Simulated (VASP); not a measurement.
Computed with modified Becke-Johnson potential (mBJ), VASP's PBE PAW potentials (set 64) (plane waves; VASP).

VASP input:

### KPOINTS
```
Regular mesh
0
Gamma
 4 4 4
```

### KPOINTS_OPT
```
k-points along high-symmetry lines
7
Line-mode
Reciprocal
  0.000000   0.000000   0.000000 ! GAMMA
  0.000000   0.000000   0.500000 ! X

  0.000000   0.000000   0.500000 ! X
  0.250000   0.250000   0.250000 ! P

  0.250000   0.250000   0.250000 ! P
  0.000000   0.500000   0.000000 ! N

  0.000000   0.500000   0.000000 ! N
  0.000000   0.000000   0.000000 ! GAMMA

  0.000000   0.000000   0.000000 ! GAMMA
  0.500000   0.500000  -0.500000 ! M

  0.500000   0.500000  -0.500000 ! M
  0.352691   0.647309  -0.352691 ! S

 -0.352691   0.352691   0.352691 ! S_0
  0.000000   0.000000   0.000000 ! GAMMA

  0.000000   0.000000   0.500000 ! X
 -0.205383   0.205383   0.500000 ! R

  0.500000   0.500000  -0.205383 ! G
  0.500000   0.500000  -0.500000 ! M
```

### INCAR
```
SYSTEM = SiS2
PREC = Accurate
ENCUT = 400
EDIFF = 1E-6
NELM = 200
ALGO = Normal
LREAL = .FALSE.
LASPH = .TRUE.
ISMEAR = 0
SIGMA = 0.05
METAGGA = MBJ
LMIXTAU = .TRUE.
LWAVE = .FALSE.
LCHARG = .FALSE.
ISIF = 0
```

**POSCAR**
```
SiS2
1.0
 -2.8046424245   2.8046424245   4.3809503977
  2.8046424245  -2.8046424245   4.3809503977
  2.8046424245   2.8046424245  -4.3809503977
Si S
2 4
Direct
  0.7500000000   0.2500000000   0.5000000000
  0.0000000000   0.0000000000   0.0000000000
  0.0908649491   0.1250000000   0.4658649491
  0.8750000000   0.3408649491   0.9658649491
  0.6591350509   0.6250000000   0.5341350509
  0.3750000000   0.9091350509   0.0341350509
```

POTCAR, in this order: Si S (PBE.64 set). Program: vasp_std. Read from the step before: WAVECAR.

Output of the run:

**OUTCAR**
```
 ion  position               nearest neighbor table
   1  0.750  0.250  0.500-   3 2.15   4 2.15   5 2.15   6 2.15
   2  0.000  0.000  0.000-   3 2.15   4 2.15   5 2.15   6 2.15
   3  0.091  0.125  0.466-   1 2.15   2 2.15
   4  0.875  0.341  0.966-   1 2.15   2 2.15
   5  0.659  0.625  0.534-   1 2.15   2 2.15
   6  0.375  0.909  0.034-   1 2.15   2 2.15
  LATTYP: Found a body centered tetragonal cell.
 ALAT       =     5.6092848490
 C/A-ratio  =     1.5620352739
 Subroutine PRICEL returns:
 Original cell was already a primitive cell.
 Subroutine GETGRP returns: Found  8 space group operations
The static configuration has the point symmetry S_4 .
 The point group associated with its full space group is D_2d.
The dynamic configuration has the point symmetry S_4 .
 Subroutine INISYM returns: Found  8 space group operations
 Subroutine IBZKPT returns following result:
 Found     13 irreducible k-points:

 Following reciprocal coordinates:
            Coordinates               Weight
  0.000000  0.000000  0.000000      1.000000
  0.250000 -0.000000  0.000000      8.000000
  0.500000 -0.000000  0.000000      4.000000
...
```

**OSZICAR**
```
       N       E                     dE             d eps       ncg     rms          rms(c)
DAV:   1     0.171880347991E+03    0.17188E+03   -0.52236E+00   520   0.201E+01    0.936E+00
DAV:   2     0.171255362379E+03   -0.62499E+00   -0.63407E+00   524   0.199E+01    0.272E+01
DAV:   3     0.170447507144E+03   -0.80786E+00   -0.29798E-01   660   0.295E+00    0.339E+01
DAV:   4     0.171226081454E+03    0.77857E+00   -0.53769E-02   612   0.157E+00    0.267E+01
DAV:   5     0.174225582899E+03    0.29995E+01   -0.73765E-01   568   0.503E+00    0.911E+00
DAV:   6     0.174235530408E+03    0.99475E-02   -0.22546E-01   524   0.312E+00    0.122E+01
DAV:   7     0.173903094246E+03   -0.33244E+00   -0.11100E-02   552   0.681E-01    0.155E+01
DAV:   8     0.174679178398E+03    0.77608E+00   -0.21008E-02   544   0.107E+00    0.737E+00
DAV:   9     0.175523635207E+03    0.84446E+00   -0.49826E-02   524   0.171E+00    0.260E+00
DAV:  10     0.175847839501E+03    0.32420E+00   -0.27305E-02   540   0.137E+00    0.349E+00
DAV:  11     0.175843550685E+03   -0.42888E-02   -0.44572E-03   624   0.487E-01    0.266E+00
DAV:  12     0.175795569581E+03   -0.47981E-01   -0.62003E-04   568   0.164E-01    0.205E+00
DAV:  13     0.175472246259E+03   -0.32332E+00   -0.26694E-03   568   0.347E-01    0.299E+00
DAV:  14     0.175423210477E+03   -0.49036E-01   -0.63374E-03   524   0.535E-01    0.305E+00
DAV:  15     0.175473799049E+03    0.50589E-01   -0.10549E-03   596   0.270E-01    0.233E+00
DAV:  16     0.175575612546E+03    0.10181E+00   -0.91635E-04   524   0.287E-01    0.121E+00
DAV:  17     0.175652529934E+03    0.76917E-01   -0.82468E-04   552   0.256E-01    0.344E-01
DAV:  18     0.175702134611E+03    0.49605E-01   -0.33782E-04   584   0.164E-01    0.218E-01
DAV:  19     0.175702828786E+03    0.69417E-03   -0.11273E-04   552   0.861E-02    0.102E-01
DAV:  20     0.175708991539E+03    0.61628E-02   -0.22479E-05   600   0.346E-02    0.177E-01
DAV:  21     0.175703808597E+03   -0.51829E-02   -0.45742E-06   560   0.181E-02    0.971E-02
DAV:  22     0.175697511242E+03   -0.62974E-02   -0.39952E-06   488   0.203E-02    0.432E-02
DAV:  23     0.175692133699E+03   -0.53775E-02   -0.24753E-06   328   0.148E-02    0.711E-03
DAV:  24     0.175690896063E+03   -0.12376E-02   -0.11669E-06   272   0.103E-02    0.695E-03
DAV:  25     0.175690064252E+03   -0.83181E-03   -0.37044E-07   264   0.526E-03    0.133E-02
DAV:  26     0.175689706252E+03   -0.35800E-03   -0.18176E-07   260   0.371E-03    0.131E-02
DAV:  27     0.175690122362E+03    0.41611E-03   -0.78820E-08   260   0.230E-03    0.652E-03
DAV:  28     0.175690344858E+03    0.22250E-03   -0.20880E-08   260   0.114E-03    0.352E-03
DAV:  29     0.175690380682E+03    0.35823E-04   -0.59627E-09   260   0.597E-04    0.342E-03
DAV:  30     0.175690556384E+03    0.17570E-03   -0.41488E-09   260   0.470E-04    0.152E-03
DAV:  31     0.175690680933E+03    0.12455E-03   -0.21890E-09   260   0.396E-04    0.577E-04
DAV:  32     0.175690735455E+03    0.54522E-04   -0.11301E-09   260   0.309E-04    0.265E-04
DAV:  33     0.175690771653E+03    0.36198E-04   -0.45100E-10   260   0.202E-04    0.199E-05
DAV:  34     0.175690788046E+03    0.16393E-04   -0.19483E-10   260   0.130E-04    0.113E-04
DAV:  35     0.175690788521E+03    0.47465E-06   -0.71634E-11   260   0.715E-05
   1 F= 0.17569079E+03 E0= 0.17569079E+03  d E =-.311685E-13
       N       E                     dE             ncg
       N       E                     dE             ncg
       N       E                     dE             ncg
       N       E                     dE             ncg
       N       E                     dE             ncg
```

OUTCAR:
```
------------------------ aborting loop because EDIFF is reached ----------------------------------------
  volume of cell :      137.84
      direct lattice vectors                 reciprocal lattice vectors
    -2.804642424  2.804642424  4.380950398     0.000000000  0.178275846  0.114130486
     2.804642424 -2.804642424  4.380950398     0.178275846  0.000000000  0.114130486
     2.804642424  2.804642424 -4.380950398     0.178275846  0.178275846  0.000000000
 POSITION                                       TOTAL-FORCE (eV/Angst)
 -----------------------------------------------------------------------------------
     -0.00000      2.80464      2.19048         0.000000      0.000000      0.000000
      0.00000      0.00000      0.00000         0.000000      0.000000      0.000000
      1.40232      1.21085     -1.09524         0.000000     -1.596696     -0.000000
      1.21085      4.20696      1.09524        -1.596696      0.000000     -0.000000
      1.40232      1.59379      3.28571         0.000000      1.596696      0.000000
      1.59379     -1.40232      5.47619         1.596696      0.000000      0.000000
 -----------------------------------------------------------------------------------
    total drift:                                0.000173      0.000173     -0.000059
  FREE ENERGIE OF THE ION-ELECTRON SYSTEM (eV)
  ---------------------------------------------------
  free  energy   TOTEN  =       175.6907885209 eV

  energy  without entropy=      175.6907885209  energy(sigma->0) =      175.69078852

     CMBJ =    1.0000

     CMBJA=   -0.0120

     CMBJB=    1.0230

     CMBJE=    0.5000

    CMBJ =    1.2574
```
(Selected blocks of OUTCAR.)

### OUTCAR
```
 val. band max:        2.2137561687   @ k =  -0.2500   0.5000   0.2500

 cond. band min:       6.5966900049   @ k =   0.0000   0.0000   0.0000


 Fermi energy:         2.4667969546

 k-point     1 :       0.0000    0.0000    0.0000
  band No.  band energies     occupation
      1     -11.8097      2.00000
      2      -9.6406      2.00000
      3      -9.6406      2.00000
      4      -9.1960      2.00000
      5      -5.9896      2.00000
      6      -2.4323      2.00000
      7      -2.4323      2.00000
      8      -1.5729      2.00000
      9      -1.4138      2.00000
     10      -0.5001      2.00000
     11       0.8737      2.00000
     12       1.1164      2.00000
     13       1.1164      2.00000
     14       1.8410      2.00000
     15       1.8410      2.00000
     16       2.1091      2.00000
     17       6.5967      0.00000
     18       7.2546      0.00000
     19       7.7022      0.00000
     20       8.6370      0.00000

 k-point     2 :       0.2500   -0.0000    0.0000
  band No.  band energies     occupation
      1     -11.6142      2.00000
      2      -9.9222      2.00000
      3      -9.6730      2.00000
      4      -9.3545      2.00000
      5      -5.5863      2.00000
      6      -2.8341      2.00000
      7      -2.3591      2.00000
      8      -1.6860      2.00000
      9      -0.5344      2.00000
     10      -0.4474      2.00000
     11       0.7662      2.00000
     12       0.9352      2.00000
     13       1.0586      2.00000
     14       1.6387      2.00000
     15       1.8537      2.00000
     16       2.0325      2.00000
     17       7.1660      0.00000
     18       7.2780      0.00000
     19       7.5644      0.00000
     20       8.2959      0.00000

 k-point     3 :       0.5000   -0.0000    0.0000
  band No.  band energies     occupation
      1     -11.3086      2.00000
      2     -10.3597      2.00000
      3      -9.6892      2.00000
      4      -9.4527      2.00000
      5      -5.1552      2.00000
...
```

mBJ is a potential without an energy functional, so only the levels count. The path is coarsely sampled, so an indirect gap can come out somewhat too large.

The structure comes from a computed database's SiS2 entry (I-42d); how it stands against other phases isn't given here. It was relaxed first. The cell's shape comes from a PBE relaxation.
